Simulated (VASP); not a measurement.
# Al24PH3 in VASP: single point with PBEsol

Aim: the single point of Al24PH3 with PBEsol.

Program: VASP 6.6.1. These are calculated values, not measurements. Logs are shortened: lines on timing, memory, paths and dates and some standing lists are left out, and cuts for length are marked.

**1. The cell of the first run**

The cell holds a slab with vacuum, 28 atoms: a = 5.728 Å, b = 8.591 Å, c = 22.015 Å, α = 90.00°, β = 90.00°, γ = 60.00°.

**2. Single point, PBEsol**

INCAR

```
SYSTEM = Al24PH3
ALGO     = Normal         ! electronic algorithm
EDIFF    = 1E-6           ! SCF threshold, eV
ENCUT    = 400            ! plane-wave cutoff, eV
GGA      = PS             ! functional
GGA_COMPAT= .FALSE.      
ISIF     = 2              ! what is computed and relaxed
ISMEAR   = -1             ! smearing method
LASPH    = .TRUE.         ! aspherical terms in the spheres
LCHARG   = .FALSE.        ! write CHGCAR
LREAL    = .FALSE.        ! projectors in reciprocal space
LWAVE    = .FALSE.        ! write WAVECAR
NBANDS   = 60             ! bands
NELM     = 120            ! most SCF steps
NELMDL   = -8           
PREC     = Accurate       ! precision mode
SIGMA    = 0.1            ! smearing width, eV
```

KPOINTS

```
k-points
0
G
  2 2 1
  0 0 0
```

POSCAR

```
Al24PH3
1.0
    5.7275650000      0.0000000000      0.0000000000
    4.2956740000      7.4403250000      0.0000000000
    0.0000000000      0.0000000000     22.0148060000
Al P H
24 1 3
Direct
    0.0000000000      0.0000000000      0.0454239751
    0.5000030554      0.0000000000      0.0454239751
    0.0000023532      0.3333322133      0.0454239751
    0.5000054086      0.3333322133      0.0454239751
    0.0000047063      0.6666644266      0.0454239751
    0.5000077617      0.6666644266      0.0454239751
    0.1020637520      0.1827473934      0.1461153008
    0.7358798783      0.0593388058      0.1560904057
    0.3730520154      0.3233998515      0.1308755571
    0.6696410487      0.4497518590      0.1526881500
    0.1561898191      0.7722915330      0.1518387216
    0.6814761912      0.7746167002      0.1531151353
   -0.2010056437      0.2286190455      0.2619418949
   -0.0441312647     -0.2446264108      0.1847620188
   -0.1616537214      0.5533898049      0.2539563601
    0.3218871856      0.5641420234      0.2438540680
   -0.1663558251      0.8900148851      0.2581717050
    0.2032659704      0.9897820324      0.1997655578
    0.0496692307     -0.0686932358      0.3522492999
    0.5533848905     -0.0743650311      0.3551700615
    0.0016296086      0.3306038379      0.3612432469
    0.3823761047      0.4938493950      0.3389854991
   -0.0560228063      0.6900370616      0.3641140422
    0.5376144629      0.6622425768      0.3704052627
    0.6877868685      0.0781148673      0.3590810657
   -1.8104377271     -2.4223673025      2.4328081746
   20.6988248645     11.2864559008      5.2045700516
   -9.8091641935      4.2282830387      1.7962729265
```

Potentials or basis: VASP PAW PBE potentials, release 64 (Al, P, H).

Command:

```console
> cat potpaw_PBE.64/Al/POTCAR potpaw_PBE.64/P/POTCAR potpaw_PBE.64/H/POTCAR > POTCAR
> mpirun -np 1 vasp_std > vasp.out
```

OUTCAR:

```text
SYSTEM = Al24PH3
   EDIFF = 1E-6
   ENCUT = 400
   GGA = PS
   ISIF = 2
   ISMEAR = -1
   LASPH = .TRUE.
   LREAL = .FALSE.
   NELM = 120
   NELMDL = -8
   PREC = Accurate

 ion  position               nearest neighbor table
   1  0.000  0.000  0.045-   8 2.78   4 2.86   2 2.86   3 2.86   5 2.86   2 2.86   6 2.86  11 2.89
                             7 2.94
   2  0.500  0.000  0.045-   1 2.86   3 2.86   4 2.86   6 2.86   5 2.86   1 2.86  12 2.90   8 2.95
                             7 3.00   9 3.13
   3  0.000  0.333  0.045-   7 2.48   9 2.82   6 2.86   4 2.86   5 2.86   2 2.86   1 2.86   4 2.86
                            10 2.87
   4  0.500  0.333  0.045-   9 2.03   1 2.86   3 2.86   6 2.86   2 2.86   5 2.86   3 2.86  10 2.91
                             8 3.18
   5  0.000  0.667  0.045-  11 2.81  12 2.85   6 2.86   3 2.86   4 2.86   1 2.86   2 2.86   6 2.86
                            14 3.14   9 3.24
   6  0.500  0.667  0.045-  10 2.86   3 2.86   5 2.86   4 2.86   2 2.86   5 2.86   1 2.86  11 2.90
                            12 2.92
   7  0.102  0.183  0.146-  18 1.88  10 2.39   9 2.42   3 2.48   8 2.79   1 2.94  13 3.00   2 3.00
                             8 3.24
   8  0.736  0.059  0.156-   9 2.25  14 2.35  11 2.44  17 2.58  12 2.62  18 2.62   1 2.78   7 2.79
                            13 2.86   2 2.95   4 3.18  10 3.18   7 3.24
   9  0.373  0.323  0.131-   4 2.03   8 2.25   7 2.42  10 2.48   3 2.82   2 3.13  16 3.15   5 3.24

  10  0.670  0.450  0.153-  27 1.75   7 2.39   9 2.48  16 2.65  15 2.75  12 2.83  11 2.86   6 2.86
                             3 2.87   4 2.91  13 2.92   8 3.18
  11  0.156  0.772  0.152-  14 1.42  18 2.28   8 2.44  16 2.55  12 2.71   5 2.81  17 2.84  10 2.86
                             1 2.89   6 2.90  12 3.02
  12  0.681  0.775  0.153-  14 1.65   8 2.62  18 2.63  11 2.71  15 2.76  17 2.82  10 2.83   5 2.85
                             2 2.90   6 2.92  11 3.02
  13  0.799  0.229  0.262-  27 1.37  18 2.59  25 2.73  21 2.81  17 2.82  16 2.84   8 2.86  22 2.89
                            15 2.91  10 2.92  19 2.98   7 3.00
  14  0.956  0.755  0.185-  11 1.42  12 1.65  17 1.91  16 2.31   8 2.35  15 2.64  18 3.00   5 3.14

  15  0.838  0.553  0.254-  14 2.64  10 2.75  12 2.76  16 2.83  17 2.88  21 2.89  23 2.89  13 2.91
                            16 2.92  24 2.97
  16  0.322  0.564  0.244-  22 2.16  14 2.31  11 2.55  10 2.65  17 2.82  15 2.83  13 2.84  15 2.92
                             9 3.15  23 3.24  24 3.32
  17  0.834  0.890  0.258-  14 1.91  19 2.53   8 2.58  20 2.60  25 2.63  23 2.78  16 2.82  13 2.82
                            12 2.82  11 2.84  15 2.88  18 2.95
  18  0.203  0.990  0.200-   7 1.88  11 2.28  13 2.59   8 2.62  12 2.63  17 2.95  14 3.00
  19  0.050  0.931  0.352-  25 1.82  23 2.45  17 2.53  24 2.62  20 2.86  20 2.87  13 2.98  22 3.27
                            21 3.31
  20  0.553  0.926  0.355-  25 1.82  23 2.15  24 2.33  17 2.60  19 2.86  19 2.87  21 3.33
  21  0.002  0.331  0.361-  24 2.77  13 2.81  15 2.89  23 2.94  22 3.13  22 3.17  19 3.31  20 3.33

  22  0.382  0.494  0.339-  24 2.16  16 2.16  23 2.28  13 2.89  25 3.12  21 3.13  21 3.17  19 3.27

  23  0.944  0.690  0.364-  26 1.96  20 2.15  22 2.28  19 2.45  24 2.46  17 2.78  15 2.89  25 2.90
                            21 2.94  16 3.24  24 3.29
  24  0.538  0.662  0.370-  22 2.16  20 2.33  23 2.46  19 2.62  21 2.77  15 2.97  23 3.29  16 3.32

  25  0.688  0.078  0.359-  19 1.82  20 1.82  17 2.63  13 2.73  23 2.90  22 3.12
  26  0.190  0.578  0.433-  23 1.96
  27  0.699  0.286  0.205-  13 1.37  10 1.75
  28  0.191  0.228  0.796-

 -----------------------------------------------------------------------------
|                                                                             |
|           W    W    AA    RRRRR   N    N  II  N    N   GGGG   !!!           |
|           W    W   A  A   R    R  NN   N  II  NN   N  G    G  !!!           |
|           W    W  A    A  R    R  N N  N  II  N N  N  G       !!!           |
|           W WW W  AAAAAA  RRRRR   N  N N  II  N  N N  G  GGG   !            |
|           WW  WW  A    A  R   R   N   NN  II  N   NN  G    G                |
|           W    W  A    A  R    R  N    N  II  N    N   GGGG   !!!           |
|                                                                             |
|     The distance between some ions is very small. Please check the          |
|     nearest-neighbor list in the OUTCAR file.                               |
|     I HOPE YOU KNOW WHAT YOU ARE DOING!                                     |
|                                                                             |
 -----------------------------------------------------------------------------

  LATTYP: Found a simple monoclinic cell.
 ALAT       =     5.7275650000
 B/A-ratio  =     3.8436588672
 C/A-ratio  =     1.3228756151
 COS(beta)  =    -0.1889822093

  Lattice vectors:

 A1 = (   5.7275650000,   0.0000000000,   0.0000000000)
 A2 = (   0.0000000000,   0.0000000000, -22.0148060000)
 A3 = (  -1.4318910000,   7.4403250000,   0.0000000000)

Analysis of symmetry for initial positions (statically):
=====================================================================
 Subroutine PRICEL returns:
[... 115 lines left out ...]
     0.087297132 -0.050401027  0.000000000     0.500000000  0.000000000  0.000000000
     0.000000000  0.067201366  0.000000000     0.000000000  0.500000000  0.000000000
     0.000000000  0.000000000  0.045423975     0.000000000  0.000000000  1.000000000

  Length of vectors
     0.100802048  0.067201366  0.045423975

  Shift w.r.t. Gamma in fractional coordinates (k-lattice)
     0.000000000  0.000000000  0.000000000

 Subroutine IBZKPT returns following result:
 ===========================================

 Found      4 irreducible k-points:

 Following reciprocal coordinates:
            Coordinates               Weight
  0.000000  0.000000  0.000000      1.000000
  0.500000 -0.000000  0.000000      1.000000
  0.000000  0.500000  0.000000      1.000000
  0.500000  0.500000  0.000000      1.000000
   k-points           NKPTS =      4   k-points in BZ     NKDIM =      4   number of bands    NBANDS=     60
   number of dos      NEDOS =    301   number of ions     NIONS =     28
   total plane-waves  NPLWV = 322560
   dimension x,y,z NGX =    40 NGY =   56 NGZ =  144
   dimension x,y,z NGXF=    80 NGYF=  112 NGZF=  288
   ions per type =              24   1   3
   NGX,Y,Z   is equivalent  to a cutoff of  11.61, 10.84, 10.87 a.u.
   NGXF,Y,Z  is equivalent  to a cutoff of  23.22, 21.67, 21.75 a.u.
 SYSTEM =  Al24PH3
   PREC   = accura    normal or accurate (medium, high low for compatibility)
   ISTART =      0    job   : 0-new  1-cont  2-samecut
   ICHARG =      2    charge: 1-file 2-atom 10-const
   ISPIN  =      1    spin polarized calculation?
   LNONCOLLINEAR =      F non collinear calculations
   LSORBIT =      F    spin-orbit coupling
   LASPH  =      T    aspherical Exc in radial PAW
   ENCUT  =  400.0 eV  29.40 Ry    5.42 a.u.   9.34 14.01 35.90*2*pi/ulx,y,z
   NELM   =    120;   NELMIN=  2; NELMDL= -8     # of ELM steps
   EDIFF  = 0.1E-05   stopping-criterion for ELM
   LREAL  =      F    real-space projection
[... 7 lines left out ...]
   TEBEG  =    0.0;   TEEND  =   0.0 temperature during run
   PSTRESS=    0.0 pullay stress
   NELECT =      80.0000    total number of electrons
   NUPDOWN=      -1.0000    fix difference up-down
   EMIN   =  10.00;   EMAX   =-10.00  energy-range for DOS
   EFERMI =   0.00;   METHOD = LEGACY
   ISMEAR =    -1;   SIGMA  =   0.10  broadening in eV -4-tet -1-fermi 0-gaus
   EFERMI_NEDOS =   21; number of points for ismear=-14 and -15
   IALGO  =     38    algorithm
   IMIX   =      4    mixing-type and parameters
     AMIX     =   0.40;   BMIX     =  1.00
     AMIX_MAG =   1.60;   BMIX_MAG =  1.00
  volume/ion in A,a.u.               =      33.51       226.11
  Fermi-wavevector in a.u.,A,eV,Ry     =   0.720575  1.361689  7.064532  0.519228
  Thomas-Fermi vector in A             =   1.810062
   LORBIT       =      0    0 simple, 1 ext, 2 COOP (PROOUT), +10 PAW based schemes
   GGA     = PS    functional components
   LHFCALC =     F    Hartree Fock is set to
   AEXX    =    0.0000 exact exchange contribution
   IVDW    =     0    specifies the selected vdW correction
   LEPSILON=     F    determine dielectric tensor
   LRPA    =     F    only Hartree local field effects (RPA)
 non-spin polarized calculation
  energy-cutoff  :      400.00
  volume of cell :      938.16
 maximum number of plane-waves:     17085
 NGX is ok and might be reduce to    40
   NGX = 19   NGY = 27   NGZ = 71

 number of electron      80.0000000 magnetization

 Free energy of the ion-electron system (eV)
  ---------------------------------------------------
  ext. energy  EPLUGINS =         0.00000000
  ---------------------------------------------------
  free energy    TOTEN  =       -59.30690006 eV

  energy without entropy =      -58.85079121  energy(sigma->0) =      -59.07884564

 E-fermi :   0.6868     XC(G=0):  -5.4605

 val. band max:        0.6769259456   @ k =   0.5000   0.5000   0.0000
 cond. band min:       0.6924355638   @ k =   0.5000  -0.0000   0.0000
 fundamental gap:      0.0155096182
 Fermi energy:         0.6868148535

 k-point     1 :       0.0000    0.0000    0.0000
  band No.  band energies     occupation
      1     -12.4620      2.00000
      2     -11.1892      2.00000
      3      -9.5157      2.00000
      4      -8.9935      2.00000
      5      -8.4554      2.00000
      6      -7.6988      2.00000
[... 209 lines left out ...]
     51       2.3354      0.00000
     52       2.4604      0.00000
 [bands above 52 left out]

------------------------ aborting loop because EDIFF is reached ----------------------------------------

  FORCE on cell =-STRESS in cart. coord.  units (eV):
  Direction    XX          YY          ZZ          XY          YZ          ZX
  --------------------------------------------------------------------------------------
  -------------------------------------------------------------------------------------
  Total      126.6776539     67.8411356     80.3977143     -1.0942788    -11.0352302    -12.1400754
  in kB      216.3384921    115.8582317    137.3021977     -1.8687955    -18.8458262    -20.7326670
  external PRESSURE =     156.4996405 kB  Pullay stress =       0.0000000 kB

 VOLUME and BASIS-vectors are now :
 -----------------------------------------------------------------------------
  energy-cutoff  :      400.00
  volume of cell :      938.16
      direct lattice vectors                 reciprocal lattice vectors
     5.727565000  0.000000000  0.000000000     0.174594265 -0.100802054  0.000000000
     4.295674000  7.440325000  0.000000000     0.000000000  0.134402731  0.000000000
     0.000000000  0.000000000 22.014806000     0.000000000  0.000000000  0.045423975

 POSITION                                       TOTAL-FORCE (eV/Angst)
 -----------------------------------------------------------------------------------
      0.00000      0.00000      1.00000         0.074393      0.110399     -0.104339
      2.86380      0.00000      1.00000         0.051213      0.129236      0.106150
      1.43190      2.48010      1.00000         0.163011      0.520096     -0.970117
      4.29570      2.48010      1.00000         2.777519      0.265143     -6.393820
      2.86380      4.96020      1.00000         0.006980     -0.221772      0.025213
      5.72760      4.96020      1.00000        -0.073568      0.002201      0.029750
[... 20 lines left out ...]
      5.23309      2.13133      4.50357        -1.711462      1.526717     -4.413153
      2.07365      1.69850     17.52979         0.000525      0.000112      0.038526
 -----------------------------------------------------------------------------------
    total drift:                                0.000066     -0.000026     -0.000132

  FREE ENERGIE OF THE ION-ELECTRON SYSTEM (eV)
  ---------------------------------------------------
  free  energy   TOTEN  =       -59.3069000582 eV

  energy  without entropy=      -58.8507912148  energy(sigma->0) =      -59.07884564
```

Run time: 17 min. Hardware: 1 thread of Intel Xeon 8259CL, shared host; peak memory 0.73 GiB.

Results:

```yaml
Free_energy: -59.3069 eV
Largest_force: 39.546 eV/Å
Band_gap_on_the_k_mesh: zero (bands 40 and 41 overlap by 0.06 eV)
```

Forces in eV/Å, atoms in the order of the input:
```
Al    0.074   0.110  -0.104
Al    0.051   0.129   0.106
Al    0.163   0.520  -0.970
Al    2.778   0.265  -6.394
Al    0.007  -0.222   0.025
Al   -0.074   0.002   0.030
Al    1.862   6.719  -6.484
Al    0.228  -0.190  -0.155
Al   -4.143   2.716   5.435
Al    0.299   2.076  -0.574
Al   32.907   0.924 -21.914
Al  -20.759   1.981  -9.926
Al    1.290  -1.227   5.338
Al  -13.430 -11.241  20.112
Al   -0.139  -0.067   0.343
Al    0.705   0.039  -2.560
Al   -0.951   5.184   7.960
Al    0.086  -8.040   9.330
Al   11.953  -6.569  -0.847
Al  -12.119  -2.279  -0.983
Al    0.097  -0.105  -0.185
Al   -1.211  -5.777   2.754
Al    1.181  -3.599   2.013
Al    1.591   0.823   1.380
P    -0.498  15.926   1.785
H    -0.236   0.374  -1.140
H    -1.711   1.527  -4.413
H     0.001   0.000   0.039
```

Caveat: the k points lie up to 0.56 Å⁻¹ apart; atoms lie so close that the PAW spheres overlap strongly, which falsifies energies and pressures; there is no dipole correction, which matters where the two faces differ; the PAW data sets were made with another functional, which shifts forces and pressure a little.
